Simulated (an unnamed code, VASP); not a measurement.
# In2S in two plane-wave programs, part 2 of 2

Aim: how closely do two programs agree when they are given the same cell, functional and k mesh? The cell is generated by rule, not measured, and may not be a known phase. The cell is taken from a series of runs on this material, whose earlier steps may have relaxed, scaled, displaced or heated it; both programs get it as it stands.

VASP 6.6.1 and the unnamed code.

So far. Step 2 (VASP: single point, PBEsol, pair 1): The run ends at a pressure of -0.97 GPa, with forces up to 0.43 eV/Å. Step 3 (unnamed code: single point, PBEsol, pair 1): The run ends at a pressure of -0.94 GPa, with forces up to 0.43 eV/Å.

The structure was built from a prototype and need not be the compound's stable phase.

## (5) the unnamed code: single point, PBEsol, pair 2

Level of this step: the unnamed code beside VASP: Kohn-Sham DFT, plane waves, PBEsol (unnamed code).

With cell and atoms fixed, the geometry can't cause a difference; cores, projectors, grids and the points listed under the comparison can.

The cell is taken from a series of runs on this material, whose earlier steps may have relaxed, scaled, displaced or heated it; both programs get it as it stands.

The input, input.yaml:

```yaml
crystal:
  lattice:
    - [6.2898146533, 0.0, 0.0]
    - [0.0, 6.2898146533, 0.0]
    - [0.0, 0.0, 12.5796293066]
  atoms:
    - { symbol: S, position: [0.067452555, -0.067452555, 0.5] }
    - { symbol: S, position: [-0.067452555, 0.067452555, 0.0] }
    - { symbol: S, position: [0.432547445, 0.567452555, 0.25] }
    - { symbol: S, position: [0.567452555, 0.432547445, 0.75] }
    - { symbol: In, position: [0.2590394218, 0.2409605782, 0.125] }
    - { symbol: In, position: [0.2409605782, 0.2590394218, 0.625] }
    - { symbol: In, position: [0.7590394218, 0.7409605782, 0.125] }
    - { symbol: In, position: [0.7409605782, 0.7590394218, 0.625] }
    - { symbol: In, position: [0.75, 0.25, 0.375] }
    - { symbol: In, position: [0.75, 0.25, 0.875] }
    - { symbol: In, position: [0.25, 0.75, 0.375] }
    - { symbol: In, position: [0.25, 0.75, 0.875] }
kpoints:
  mp_grid: { grid: [6, 6, 4] }
hamiltonian:
  xc: pbesol
scf:
  occupations: { method: methfessel_paxton, width: 0.2 }
output:
  forces: true
  stress: true
  eigenvalues: true
```

Run with:

```bash
> dft run input.yaml --threads 8 --pin off --max-ram 14336MiB --backend cpu --events-out ev --progress --plain --runs-dir out
```

Numbers of over 12 decimals in the logs are rounded to 6 here.

What it wrote:

```text
[...]
Crystal: 12 atoms, lattice volume = 497.672 Å³
Basis set: ecut = 420 eV, 9863 PW (Γ), exchange–correlation on 90×90×180 points (8 copies of the dense FFT grid, shifted against one another)
Bands: 77, of which v1, the nominal top of the filled ones, is band 64 counted from 1 (63 counted from 0)
Symmetry: 8 space group operations
[...]
k-points: 39 of 144
[...]
k-point 0: bands = [... 60 lower, 2.2549, 2.7861, 3.1783, 3.9682, 4.1442, 4.3394, 4.7939, 4.9188, ... 9 higher]
  k-point 1: bands = [... 60 lower, 2.2517, 2.6159, 3.3243, 4.1301, 4.1765, 4.2610, 4.5320, 4.7724, ... 9 higher]
  k-point 2: bands = [... 60 lower, 2.3061, 2.3061, 3.7217, 3.7217, 4.2371, 4.2371, 4.8442, 4.8442, ... 9 higher]
  k-point 38: bands = [... 60 lower, 2.7774, 2.7774, 3.8469, 3.8469, 4.2215, 4.2215, 4.2924, 4.2924, ... 9 higher]
[key lines of the parts left out:]
SCF converged after 9 iterations
Free energy (F): -47737.645568 eV
Fermi energy:    4.050928 eV
P = ⅓ Tr σ = -0.4275 GPa (-4.275 kbar)
```

Elapsed: 13 s, on 8 threads of Arm Neoverse V2, shared host; peak memory 2.5 GiB.

The run ends at a pressure of -0.43 GPa, with forces up to 0.85 eV/Å.

## (6) VASP: single point, PBEsol, pair 2

The same cell, functional, mesh and smearing now go to VASP, with its own data sets.

The input, INCAR:

```
SYSTEM = In2S
PREC = Accurate
ENCUT = 500
EDIFF = 1E-06
NELM = 120
ISMEAR = 1
SIGMA = 0.2
LREAL = .FALSE.
ALGO = Normal
GGA = PS
NBANDS = 79
LORBIT = 11
LWAVE = .FALSE.
LCHARG = .FALSE.
ISIF = 2
LASPH = .TRUE.
GGA_COMPAT = .FALSE.
KPAR = 2
```

The input, POSCAR:

```
In2S
1.0
    6.2898146533      0.0000000000      0.0000000000
    0.0000000000      6.2898146533      0.0000000000
    0.0000000000      0.0000000000     12.5796293066
S In
4 8
Direct
    0.0674525550      0.9325474450      0.5000000000
    0.9325474450      0.0674525550      1.0000000000
    0.4325474450      0.5674525550      0.2500000000
    0.5674525550      0.4325474450      0.7500000000
    0.2590394218      0.2409605782      0.1250000000
    0.2409605782      0.2590394218      0.6250000000
    0.7590394218      0.7409605782      0.1250000000
    0.7409605782      0.7590394218      0.6250000000
    0.7500000000      0.2500000000      0.3750000000
    0.7500000000      0.2500000000      0.8750000000
    0.2500000000      0.7500000000      0.3750000000
    0.2500000000      0.7500000000      0.8750000000
```

The input, KPOINTS:

```
Automatic mesh
0
Gamma
6 6 4
0 0 0
```

PAW data sets: S and In_d (PBE family, release 64).

Run with:

```bash
> mpirun -np 2 vasp_std
```

What it wrote:

```text
[banner, memory and clock lines left out]
running    2 mpi-ranks, on    1 nodes
[...]
[... a notice as in an earlier step ...]

 LDA part: xc-table for (Slater+PW92), standard interpolation
 POSCAR, INCAR and KPOINTS ok, starting setup
[...]
entering main loop
       N       E                     dE             d eps       ncg     rms          rms(c)
DAV:   1     0.128743815155E+04    0.12874E+04   -0.54600E+04  6162   0.167E+03
DAV:   2     0.165912516869E+03   -0.11215E+04   -0.10898E+04  6162   0.448E+02
DAV:   3    -0.196301672246E+02   -0.18554E+03   -0.17677E+03  7330   0.197E+02
DAV:   4    -0.381725982753E+02   -0.18542E+02   -0.18045E+02  7484   0.580E+01
[...]
DAV:  14    -0.361969025658E+02    0.24675E-05   -0.83232E-05  8125   0.445E-02    0.303E-02
DAV:  15    -0.361969038443E+02   -0.12785E-05   -0.10168E-05  7381   0.160E-02    0.212E-02
DAV:  16    -0.361969044438E+02   -0.59947E-06   -0.49788E-07  3901   0.515E-03
   1 F= -.36196904E+02 E0= -.36189969E+02  d E =-.208065E-01
```

Hardware: 2 MPI ranks of Intel Xeon Platinum 8259CL at 2.50GHz (Skylake/Cascade Lake), shared host.

OUTCAR, selected parts (step 6):

```text
  Total       -2.3225858     -2.3225858      0.0922919     -1.5113680     -0.0000000      0.0000000
  in kB       -7.4771968     -7.4771968      0.2971191     -4.8656095     -0.0000000      0.0000000
  external PRESSURE =      -4.8857582 kB  Pullay stress =       0.0000000 kB

 POSITION                                       TOTAL-FORCE (eV/Angst)
 -----------------------------------------------------------------------------------
      0.42426      5.86555      6.28981        -0.408555      0.408555      0.534897
      5.86555      0.42426      0.00000         0.408555     -0.408555      0.534897
      2.72064      3.56917      3.14491         0.408555     -0.408555     -0.534897
      3.56917      2.72064      9.43472        -0.408555      0.408555     -0.534897
      1.62931      1.51560      1.57245         0.245899     -0.245899      0.000000
      1.51560      1.62931      7.86227        -0.245899      0.245899      0.000000
      4.77422      4.66050      1.57245         0.245899     -0.245899      0.000000
      4.66050      4.77422      7.86227        -0.245899      0.245899      0.000000
      4.71736      1.57245      4.71736         0.000000     -0.000000      0.000000
      4.71736      1.57245     11.00718         0.000000      0.000000      0.000000
      1.57245      4.71736      4.71736         0.000000      0.000000      0.000000
      1.57245      4.71736     11.00718         0.000000      0.000000      0.000000
 -----------------------------------------------------------------------------------
    total drift:                                0.000000      0.000000      0.000000

  FREE ENERGIE OF THE ION-ELECTRON SYSTEM (eV)
  ---------------------------------------------------
  free  energy   TOTEN  =       -36.1969044438 eV

  energy  without entropy=      -36.1760979382  energy(sigma->0) =      -36.18996894

[... 2 parts as in an earlier step ...]

[... 1 further part left out ...]
[key lines of the parts left out:]
E-fermi :   2.7012
```

The run ends at a pressure of -0.49 GPa, with forces up to 0.79 eV/Å.

## (7) Side by side

Compared:

| quantity | unnamed code | VASP | difference |
| --- | --- | --- | --- |
| pressure (GPa) | -0.43 | -0.49 | +0.06 |

Forces on 7 of the 12 atoms, those with the largest forces and the largest differences (eV/Å; atoms numbered as in POSCAR):

| atom | unnamed code x, y, z | VASP x, y, z |
| --- | --- | --- |
| S1 | -0.438, 0.438, 0.581 | -0.409, 0.409, 0.535 |
| S2 | 0.438, -0.438, 0.581 | 0.409, -0.409, 0.535 |
| S3 | 0.438, -0.438, -0.581 | 0.409, -0.409, -0.535 |
| S4 | -0.438, 0.438, -0.581 | -0.409, 0.409, -0.535 |
| In5 | 0.245, -0.245, 0.000 | 0.246, -0.246, 0.000 |
| In6 | -0.245, 0.245, 0.000 | -0.246, 0.246, 0.000 |
| In7 | 0.245, -0.245, 0.000 | 0.246, -0.246, 0.000 |

The forces differ by 21 meV/Å r.m.s., which is 7.3 % of the r.m.s. force of 0.287 eV/Å (both taken over all components).

## (8) What came out

* r.m.s. force difference (single point, PBEsol, pair 1): 11 meV/Å
* r.m.s. force difference (single point, PBEsol, pair 2): 7.3 % of the r.m.s. force

**Reading.** The r.m.s. force difference is 7.3 % of the r.m.s. force (single point, PBEsol, pair 2), beyond the 3 % picked in this series as the mark of a large difference. What causes the difference of the single point, PBEsol, pair 2 pair stays open here. Such differences can come from data sets, numerical settings and the points named under the comparisons, not from the functional's error against experiment.

[Lines on the potential files, build, host, timing and source positions are cut from VASP's logs without a mark.]

[Logs are printed without paths, hosts, clocks, repeated set-up lines and the standing remarks that a program may print on its own settings, such as how far it seeks lower states.]

[Hosts, paths, dates, database ids (printed as entryN), source tags and the programs' standing remarks are cut or masked in the printed files.]

[VASP runs that did not converge can be left out without a line of their own.]
